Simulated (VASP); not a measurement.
# SiC (Moissanite 6H): structure and properties in VASP, part 2 of 6

How well does PBE reproduce what experiment finds for SiC (Moissanite 6H)? The cell is relaxed first, and properties follow on it. The start is a cell from a database of measured crystal structures.

VASP 6.6.1; PBE; plane waves and PAW (Si, C).

So far, gap on the k-mesh (eV): step 2 (relaxing cell and atoms (PBE)) 2.03. The relaxed cell has a = 3.095, c = 15.185 Å (conventional setting).

The database entry behind the starting cell differs from later determinations by our own check (an axis about 0.5 % long against later determinations), so it need not match the best structure at ambient conditions.

## (3) Single point with fields (PBE)

A single point on the relaxed cell gives a clean self-consistent state, with density, ELF and potential written out.

File INCAR:

```
SYSTEM = SiC
PREC = Accurate
ENCUT = 520
EDIFF = 1E-06
NELM = 100
ISMEAR = 0
SIGMA = 0.05
LREAL = .FALSE.
ALGO = Normal
GGA = PE
NBANDS = 36
LORBIT = 11
LWAVE = .FALSE.
LCHARG = .TRUE.
ISIF = 2
LELF = .TRUE.
LVHAR = .TRUE.
```

File POSCAR:

```
SiC
1.0
    3.0949066422      0.0000000000      0.0000000000
   -1.5474533211      2.6802677745      0.0000000000
    0.0000000000      0.0000000000     15.1853706574
Si C
6 6
Direct
    0.0000000000      0.0000000000      0.1250450652
    0.0000000000      0.0000000000      0.6250450652
    0.3333333333      0.6666666667      0.2918090235
    0.6666666667      0.3333333333      0.7918090235
    0.3333333333      0.6666666667      0.9583150139
    0.6666666667      0.3333333333      0.4583150139
    0.0000000000      0.0000000000      0.9996929477
    0.0000000000      0.0000000000      0.4996929477
    0.3333333333      0.6666666667      0.1668266394
    0.6666666667      0.3333333333      0.6668266394
    0.3333333333      0.6666666667      0.8333113103
    0.6666666667      0.3333333333      0.3333113103
```

File KPOINTS:

```
Automatic mesh
0
Gamma
8 8 2
0 0 0
```

Potentials, in the order of the species: Si and C (PBE family, release 64).

The run is started by

```
> mpirun -np 8 vasp_std
```

Output:

```text
[banner, memory and clock lines left out]
running    8 mpi-ranks, on    1 nodes
 distrk:  each k-point on    8 cores,    1 groups
 distr:  one band on    1 cores,    8 groups

 POSCAR found type information on POSCAR SiC
 POSCAR found :  2 types and      12 ions
 [... a notice as in an earlier step ...]

 LDA part: xc-table for (Slater+PW92), standard interpolation
|                                                                             |
|           W    W    AA    RRRRR   N    N  II  N    N   GGGG   !!!           |
|           W    W   A  A   R    R  NN   N  II  NN   N  G    G  !!!           |
|           W    W  A    A  R    R  N N  N  II  N N  N  G       !!!           |
|           W WW W  AAAAAA  RRRRR   N  N N  II  N  N N  G  GGG   !            |
|           WW  WW  A    A  R   R   N   NN  II  N   NN  G    G                |
|           W    W  A    A  R    R  N    N  II  N    N   GGGG   !!!           |
|                                                                             |
|     The number of bands has been changed from the values supplied in        |
|     The orbitals not found in the WAVECAR file will be initialized with     |
|     random numbers, which is usually adequate. For correlated               |
|     calculations, however, you should redo the groundstate calculation.     |
|     I found NBANDS = 36. Now, NBANDS = 40.                                  |
|                                                                             |

 POSCAR, INCAR and KPOINTS ok, starting setup
 FFT: planning ... GRIDC
 FFT: planning ... GRID_SOFT
 FFT: planning ... GRID
 WAVECAR not read
 entering main loop
       N       E                     dE             d eps       ncg     rms          rms(c)
DAV:   1     0.108793810436E+03    0.10879E+03   -0.21445E+04  1600   0.108E+03
DAV:   2    -0.900241750731E+02   -0.19882E+03   -0.18562E+03  2008   0.193E+02
DAV:   3    -0.101104807406E+03   -0.11081E+02   -0.10990E+02  2136   0.416E+01
DAV:   4    -0.101256653853E+03   -0.15185E+00   -0.15146E+00  2080   0.562E+00
DAV:   5    -0.101259361752E+03   -0.27079E-02   -0.27068E-02  2024   0.715E-01    0.212E+01
DAV:   6    -0.906195501582E+02    0.10640E+02   -0.27765E+01  2032   0.186E+01    0.953E+00
DAV:   7    -0.904207933432E+02    0.19876E+00   -0.32952E+00  2120   0.652E+00    0.410E+00
DAV:   8    -0.903746937941E+02    0.46100E-01   -0.18523E-01  1976   0.162E+00    0.135E+00
DAV:   9    -0.903693342165E+02    0.53596E-02   -0.29126E-02  2008   0.746E-01    0.184E-01
DAV:  10    -0.903700772468E+02   -0.74303E-03   -0.24565E-03  2064   0.194E-01    0.954E-02
DAV:  11    -0.903702375062E+02   -0.16026E-03   -0.32360E-04  1960   0.890E-02    0.206E-02
DAV:  12    -0.903702389016E+02   -0.13954E-05   -0.13951E-05  2008   0.160E-02    0.917E-03
DAV:  13    -0.903702403106E+02   -0.14089E-05   -0.14024E-06  1560   0.524E-03    0.195E-03
DAV:  14    -0.903702408058E+02   -0.49523E-06   -0.37792E-07  1232   0.234E-03
   1 F= -.90370241E+02 E0= -.90370241E+02  d E =-.902650E-17
```

The job ended after 10 s (8 MPI ranks of Intel Xeon 6975P-C (Granite Rapids), shared host; peak memory 1.1 GiB; 61 s of CPU time).

Parts of OUTCAR (step 3):

```text
  LATTYP: Found a hexagonal cell.
 ALAT       =     3.0949066422
 C/A-ratio  =     4.9065682468

 Found     20 irreducible k-points:

   k-points           NKPTS =     20   k-points in BZ     NKDIM =     20   number of bands    NBANDS=     40

   ENCUT  =  520.0 eV  38.22 Ry    6.18 a.u.   5.75  5.75 28.23*2*pi/ulx,y,z

   NELECT =      48.0000    total number of electrons

 E-fermi :   8.2715

 k-point     1 :       0.0000    0.0000    0.0000
  band No.  band energies     occupation
    ...
     20       7.6898      2.00000
     21       7.6898      2.00000
     22       7.9551      2.00000
     23       7.9908      2.00000
     24       7.9908      2.00000
     25      13.0425      0.00000
     26      13.2145      0.00000
     27      13.6182      0.00000
     28      14.1286      0.00000
     29      14.1287      0.00000
    ...

 k-point     2 :       0.1250   -0.0000    0.0000
  band No.  band energies     occupation
    ...
     20       7.0963      2.00000
     21       7.3947      2.00000
     22       7.4440      2.00000
     23       7.7839      2.00000
     24       7.8667      2.00000
     25      13.1669      0.00000
     26      13.4838      0.00000
     27      13.5722      0.00000
     28      14.1773      0.00000
     29      14.3900      0.00000
    ...

  Total       -0.0151752     -0.0151752     -0.0115386      0.0000000      0.0000000     -0.0000000
  in kB       -0.1930165     -0.1930165     -0.1467619      0.0000000      0.0000000     -0.0000000
  external PRESSURE =      -0.1775983 kB  Pullay stress =       0.0000000 kB

  energy-cutoff  :      520.00
  volume of cell :      125.97
      direct lattice vectors                 reciprocal lattice vectors
     3.094906642  0.000000000  0.000000000     0.323111523  0.186548525  0.000000000
    -1.547453321  2.680267774  0.000000000     0.000000000  0.373097050  0.000000000
     0.000000000  0.000000000 15.185370657     0.000000000  0.000000000  0.065852854

 POSITION                                       TOTAL-FORCE (eV/Angst)
 -----------------------------------------------------------------------------------
      0.00000      0.00000      1.89886        -0.000000     -0.000000     -0.000153
      0.00000      0.00000      9.49154         0.000000      0.000000     -0.000153
     -0.00000      1.78685      4.43123         0.000000      0.000000      0.004196
      1.54745      0.89342     12.02391        -0.000000      0.000000      0.004196
     -0.00000      1.78685     14.55237        -0.000000      0.000000     -0.002210
      1.54745      0.89342      6.95968         0.000000      0.000000     -0.002210
      0.00000      0.00000     15.18071        -0.000000     -0.000000     -0.001318
      0.00000      0.00000      7.58802         0.000000      0.000000     -0.001318
     -0.00000      1.78685      2.53332        -0.000000     -0.000000     -0.000250
      1.54745      0.89342     10.12601         0.000000      0.000000     -0.000250
     -0.00000      1.78685     12.65414         0.000000     -0.000000     -0.000265
      1.54745      0.89342      5.06146        -0.000000      0.000000     -0.000265
 -----------------------------------------------------------------------------------
    total drift:                                0.000000      0.000000     -0.000696

  FREE ENERGIE OF THE ION-ELECTRON SYSTEM (eV)
  ---------------------------------------------------
  free  energy   TOTEN  =       -90.3702408058 eV

  energy  without entropy=      -90.3702408058  energy(sigma->0) =      -90.37024081

[... 4 parts as in an earlier step ...]

[... 7 further parts left out ...]
```

Numbers from this step:

```yaml
scf_cycles: 14
bands: 40
fermi_energy: 8.271 eV
pressure: -0.01776 GPa
```

Valence electrons inside each PAW sphere by angular momentum. Sphere charges, by row:

```tsv
atom	s (e)	p (e)	d (e)	tot (e)
Si1	0.706	0.96	0	1.666
Si2	0.706	0.96	0	1.666
Si3	0.706	0.961	0	1.668
Si4	0.706	0.961	0	1.668
Si5	0.707	0.958	0	1.665
Si6	0.707	0.958	0	1.665
C7	0.836	1.696	0	2.532
C8	0.836	1.696	0	2.532
C9	0.836	1.695	0	2.53
C10	0.836	1.695	0	2.53
C11	0.836	1.696	0	2.531
C12	0.836	1.696	0	2.531
```

Valence density in the ac plane at fractional y = 0.000, with atoms of Si and C within 0.2 Å of it. It is the smooth field of the valence electrons, not physical close to the nuclei.

Ten even steps from '_' (0.0 e/Å³) to '@' (1.6 e/Å³), each cell a mean:
```
%%%%##**==--::::..::::--==**##%%
::::::......................::::
__________..............________
______....::----==----::....____
______....::--======--::....____
________......::::::......______
________..................______
......::::::::::::::::::::::....
____..::----::::::::::----::..__
....::::::..............::::::..
**++==--::....______....::--==++
@@@@@@**==::..........::==**@@@@
%%%%##**==--::::..::::--==**##%%
::::::......................::::
__________..............________
______....::----==----::....____
______....::--======--::....____
________......::::::......______
________..................______
......::::::::::::::::::::::....
____..::----::::::::::----::..__
....::::::..............::::::..
**++==--::....______....::--==++
@@@@@@**==::..........::==**@@@@
```
Columns run along a (3.1 Å), rows up along c (15.2 Å). Atoms in or near the plane, at fractional coordinates: Si at (0.00, 0.13), Si at (0.00, 0.63), C at (0.00, 0.00), C at (0.00, 0.50).

ELF in the ac plane at fractional y = 0.000, with atoms of Si and C within 0.2 Å of it. It is the smooth field of the valence electrons, not physical close to the nuclei.

Ten even steps from '0' (0.03) to '9' (0.91), each cell a mean:
```
4578987535789875
4444443333344444
0000124555421000
0001467888764100
0013579999975310
0001234555432100
0011223444322110
2245666666666542
0136888777888631
5444443333344444
9998631000136899
2368875323578863
4578987535789875
4444443333344444
0000124555421000
0001467888764100
0013579999975310
0001234555432100
0011223444322110
2245666666666542
0136888777888631
5444443333344444
9998631000136899
2368875323578863
```
Columns run along a (3.1 Å), rows up along c (15.2 Å). Atoms in or near the plane, at fractional coordinates: Si at (0.00, 0.13), Si at (0.00, 0.63), C at (0.00, 0.00), C at (0.00, 0.50).

Electrostatic potential energy in the ac plane at fractional y = 0.000, with atoms of Si and C within 0.2 Å of it. With pseudopotentials it is smooth inside the atoms' cores, unlike the true potential.

Ten even steps from '0' (-67 eV) to '9' (3 eV), each cell a mean:
```
5558888888888855
9999998888899999
9999999999999999
9999999999999999
9999998888899999
9999998888899999
9999999999999999
6678999999999876
0003789999987300
1125789999987521
7789999999999987
6437999999999734
5558888888888855
9999998888899999
9999999999999999
9999999999999999
9999998888899999
9999998888899999
9999999999999999
6678999999999876
0003789999987300
1125789999987521
7789999999999987
6437999999999734
```
Columns run along a (3.1 Å; values clipped at the 3rd and 97th percentile), rows up along c (15.2 Å). Atoms in or near the plane, at fractional coordinates: Si at (0.00, 0.13), Si at (0.00, 0.63), C at (0.00, 0.00), C at (0.00, 0.50).

In this run the pressure is -0.02 GPa, small enough to go on.

## (4) Band structure (PBE)

The mesh alone shows little of the dispersion and can miss band extrema, so KPOINTS_OPT adds a path through the symmetry points after the self-consistent cycle.

File INCAR:

```
SYSTEM = SiC
PREC = Accurate
ENCUT = 520
EDIFF = 1E-06
NELM = 100
ISMEAR = 0
SIGMA = 0.05
LREAL = .FALSE.
ALGO = Normal
GGA = PE
NBANDS = 52
LORBIT = 11
LWAVE = .FALSE.
LCHARG = .FALSE.
KPAR = 8
```

POSCAR is that of step 3.

KPOINTS is that of step 3.

File KPOINTS_OPT:

```
Line mode
12
Line-mode
Reciprocal
  0.00000000   0.00000000   0.00000000 GAMMA
  0.50000000   0.00000000   0.00000000 M

  0.50000000   0.00000000   0.00000000 M
  0.33333333   0.33333333   0.00000000 K

  0.33333333   0.33333333   0.00000000 K
  0.00000000   0.00000000   0.00000000 GAMMA

  0.00000000   0.00000000   0.00000000 GAMMA
  0.00000000   0.00000000   0.50000000 A

  0.00000000   0.00000000   0.50000000 A
  0.50000000   0.00000000   0.50000000 L

  0.50000000   0.00000000   0.50000000 L
  0.33333333   0.33333333   0.50000000 H

  0.33333333   0.33333333   0.50000000 H
  0.00000000   0.00000000   0.50000000 A

  0.50000000   0.00000000   0.50000000 L
  0.50000000   0.00000000   0.00000000 M

  0.33333333   0.33333333   0.00000000 K
  0.33333333   0.33333333   0.50000000 H
```

The run is started by

```
> mpirun -np 8 vasp_std
```

Output:

```text
[banner, memory and clock lines left out]
running    8 mpi-ranks, on    1 nodes
 distrk:  each k-point on    1 cores,    8 groups
 distr:  one band on    1 cores,    1 groups

 POSCAR found type information on POSCAR SiC
 POSCAR found :  2 types and      12 ions
 [... a notice as in an earlier step ...]

 LDA part: xc-table for (Slater+PW92), standard interpolation
 POSCAR, INCAR and KPOINTS ok, starting setup
 FFT: planning ... GRIDC
 FFT: planning ... GRID_SOFT
 FFT: planning ... GRID
 WAVECAR not read
 entering main loop
       N       E                     dE             d eps       ncg     rms          rms(c)
DAV:   1     0.901318034376E+02    0.90132E+02   -0.20567E+04  2080   0.834E+02
DAV:   2    -0.915102792367E+02   -0.18164E+03   -0.16925E+03  2624   0.166E+02
DAV:   3    -0.101170658212E+03   -0.96604E+01   -0.95496E+01  2644   0.323E+01
DAV:   4    -0.101258627488E+03   -0.87969E-01   -0.87880E-01  2548   0.366E+00
DAV:   5    -0.101259424527E+03   -0.79704E-03   -0.79689E-03  2552   0.342E-01    0.212E+01
DAV:   6    -0.905656986610E+02    0.10694E+02   -0.15771E+01  2436   0.143E+01    0.965E+00
DAV:   7    -0.904279935467E+02    0.13771E+00   -0.35518E+00  2616   0.609E+00    0.416E+00
DAV:   8    -0.903756042898E+02    0.52389E-01   -0.13617E-01  2488   0.129E+00    0.150E+00
DAV:   9    -0.903691705492E+02    0.64337E-02   -0.25555E-02  2452   0.638E-01    0.192E-01
DAV:  10    -0.903700333697E+02   -0.86282E-03   -0.27198E-03  2552   0.164E-01    0.998E-02
DAV:  11    -0.903702390848E+02   -0.20572E-03   -0.30376E-04  2364   0.700E-02    0.318E-02
DAV:  12    -0.903702388540E+02    0.23085E-06   -0.21913E-05  2424   0.168E-02    0.145E-02
DAV:  13    -0.903702410230E+02   -0.21690E-05   -0.30943E-06  2440   0.642E-03    0.426E-03
DAV:  14    -0.903702409091E+02    0.11383E-06   -0.70419E-07  1328   0.287E-03
   1 F= -.90370241E+02 E0= -.90370241E+02  d E =-.370835E-18
 Start KPOINTS_OPT (optional k-point list driver)
k-point batch [1-20\108]
       N       E                     dE             ncg
DAV:   1     0.569494316548E+04   -0.20117E+05     2080
DAV:   2     0.229461273820E+04   -0.34003E+04     2572
DAV:   3     0.211372737914E+04   -0.18089E+03     2648
DAV:   4     0.211207599643E+04   -0.16514E+01     2600
DAV:   5     0.211206064554E+04   -0.15351E-01     2576
DAV:   6     0.211206044656E+04   -0.19899E-03     2648
DAV:   7     0.211206044369E+04   -0.28643E-05     2248
DAV:   8     0.211206044355E+04   -0.14355E-06     2064
[...]
k-point batch [101-108\108]
       N       E                     dE             ncg
DAV:   1     0.250099344247E+05   -0.14471E+05      832
DAV:   2     0.238100797162E+05   -0.11999E+04      976
DAV:   3     0.237589590494E+05   -0.51121E+02     1152
DAV:   4     0.237585338992E+05   -0.42515E+00     1072
DAV:   5     0.237585301453E+05   -0.37539E-02     1108
DAV:   6     0.237585301019E+05   -0.43431E-04     1064
DAV:   7     0.237585301014E+05   -0.49321E-06      924
```

The job ended after 46 s (8 MPI ranks; peak memory 3.1 GiB).

Parts of OUTCAR (step 4):

```text
 Found     20 irreducible k-points:

   k-points           NKPTS =     20   k-points in BZ     NKDIM =     20   number of bands    NBANDS=     52

   NELECT =      48.0000    total number of electrons

 E-fermi :   8.2854

 k-point     1 :       0.0000    0.0000    0.0000
  band No.  band energies     occupation
    ...
     20       7.6898      2.00000
     21       7.6898      2.00000
     22       7.9551      2.00000
     23       7.9908      2.00000
     24       7.9908      2.00000
     25      13.0426      0.00000
     26      13.2145      0.00000
     27      13.6183      0.00000
     28      14.1286      0.00000
     29      14.1288      0.00000
    ...

 k-point     2 :       0.1250   -0.0000    0.0000
  band No.  band energies     occupation
    ...
     20       7.0964      2.00000
     21       7.3947      2.00000
     22       7.4441      2.00000
     23       7.7840      2.00000
     24       7.8668      2.00000
     25      13.1669      0.00000
     26      13.4838      0.00000
     27      13.5722      0.00000
     28      14.1773      0.00000
     29      14.3900      0.00000
    ...

  Total       -0.0154896     -0.0154896     -0.0119538      0.0000000      0.0000000     -0.0000000
  in kB       -0.1970157     -0.1970157     -0.1520422      0.0000000      0.0000000     -0.0000000
  external PRESSURE =      -0.1820246 kB  Pullay stress =       0.0000000 kB

 POSITION                                       TOTAL-FORCE (eV/Angst)
 -----------------------------------------------------------------------------------
      0.00000      0.00000      1.89886         0.000000      0.000000     -0.000148
      0.00000      0.00000      9.49154        -0.000000      0.000000     -0.000148
     -0.00000      1.78685      4.43123         0.000000      0.000000      0.004207
      1.54745      0.89342     12.02391        -0.000000      0.000000      0.004207
     -0.00000      1.78685     14.55237         0.000000      0.000000     -0.002202
      1.54745      0.89342      6.95968        -0.000000      0.000000     -0.002202
      0.00000      0.00000     15.18071         0.000000      0.000000     -0.001317
      0.00000      0.00000      7.58802         0.000000     -0.000000     -0.001317
     -0.00000      1.78685      2.53332         0.000000      0.000000     -0.000269
      1.54745      0.89342     10.12601        -0.000000     -0.000000     -0.000269
     -0.00000      1.78685     12.65414         0.000000     -0.000000     -0.000271
      1.54745      0.89342      5.06146        -0.000000      0.000000     -0.000271
 -----------------------------------------------------------------------------------
    total drift:                                0.000000      0.000000     -0.000724

  FREE ENERGIE OF THE ION-ELECTRON SYSTEM (eV)
  ---------------------------------------------------
  free  energy   TOTEN  =       -90.3702409091 eV

  energy  without entropy=      -90.3702409091  energy(sigma->0) =      -90.37024091

[... 9 parts as in an earlier step ...]

[... 5 further parts left out ...]
```

Numbers from this step:

* bands: 52
* Fermi energy: 8.285 eV
* pressure: -0.01820 GPa
* least gap on mesh and path: 2.023 eV
* least direct gap on mesh and path: 3.124 eV
* conduction bottom at k: 0.5, 0, 0.2273

The electronic bands at the labelled points (eV, zero at the valence-band top; v1 is the highest filled band, c1 the lowest empty one):

```tsv
point	v4	v3	v2	v1	c1	c2	c3	c4
Γ	-0.30	-0.04	0.00	0.00	5.05	5.22	5.63	6.14
0.55 of the way	-1.24	-1.21	-0.81	-0.61	3.39	3.58	4.14	4.76
M	-1.80	-1.77	-1.65	-1.10	2.03	2.21	3.19	3.87
0.55 of the way	-2.48	-2.21	-2.06	-1.76	2.91	3.60	4.46	4.99
K	-3.12	-2.19	-2.05	-2.05	3.48	3.48	3.75	5.05
0.45 of the way	-2.00	-1.81	-1.31	-0.87	4.62	4.64	4.79	4.96
Γ	-0.30	-0.04	0.00	0.00	5.05	5.22	5.63	6.14
0.45 of the way	-0.21	-0.20	-0.02	-0.02	5.07	5.19	5.69	6.05
A	-0.10	-0.10	-0.10	-0.10	5.12	5.12	5.86	5.86
0.55 of the way	-1.10	-1.10	-0.79	-0.79	3.49	3.49	4.48	4.48
L	-1.70	-1.70	-1.30	-1.30	2.07	2.07	3.41	3.41
0.45 of the way	-2.57	-2.57	-1.61	-1.61	3.09	3.09	4.45	4.45
H	-2.61	-2.61	-2.24	-2.24	3.67	3.67	4.32	4.32
0.45 of the way	-2.22	-2.22	-0.96	-0.96	4.52	4.52	4.98	4.98
A	-0.10	-0.10	-0.10	-0.10	5.12	5.12	5.86	5.86
jump to L	-1.70	-1.70	-1.30	-1.30	2.07	2.07	3.41	3.41
0.45 of the way	-1.95	-1.62	-1.50	-1.16	2.02	2.16	3.27	3.62
M	-1.80	-1.77	-1.65	-1.10	2.03	2.21	3.19	3.87
jump to K	-3.12	-2.19	-2.05	-2.05	3.48	3.48	3.75	5.05
0.45 of the way	-2.98	-2.29	-2.12	-2.12	3.55	3.55	3.88	4.84
H	-2.61	-2.61	-2.24	-2.24	3.67	3.67	4.32	4.32
```

Of the projections kept (Si, C), the largest for each band there; the rest of the weight can lie on other orbitals:

```tsv
point	v4	v3	v2	v1	c1	c2	c3	c4
Γ	C 0.84	C 0.89	C 0.90	C 0.90	Si 0.59	Si 0.61	Si 0.58	Si 0.58
M	C 0.67	C 0.67	C 0.68	C 0.73	C 0.58	Si 0.58	Si 0.72	C 0.56
K	C 0.58	C 0.64	C 0.64	C 0.64	Si 0.56	Si 0.56	Si 0.58	C 0.79
Γ	C 0.84	C 0.89	C 0.90	C 0.90	Si 0.59	Si 0.61	Si 0.58	Si 0.58
A	C 0.88	C 0.88	C 0.88	C 0.88	Si 0.60	Si 0.60	Si 0.60	Si 0.60
L	C 0.68	C 0.68	C 0.71	C 0.71	Si 0.52	Si 0.52	Si 0.64	Si 0.64
```

The path finds the gap of the mesh within 0.02 eV, so the mesh comes close to both band edges.

[end of part 2 of 6]

[Lines on the potential files, build, host, timing and source positions are cut from VASP's logs without a mark.]

[Logs are printed without paths, hosts, clocks, repeated set-up lines and the standing remarks that a program may print on its own settings, such as how far it seeks lower states.]

[Hosts, paths, dates, database ids (printed as entryN), source tags and the programs' standing remarks are cut or masked in the printed files.]

[A measured line is paired with the nearest computed mode of its activity, which favours agreement.]

[In band tables of VASP the shares of atoms and orbitals are scaled to a sum of 1 inside the atoms' spheres.]
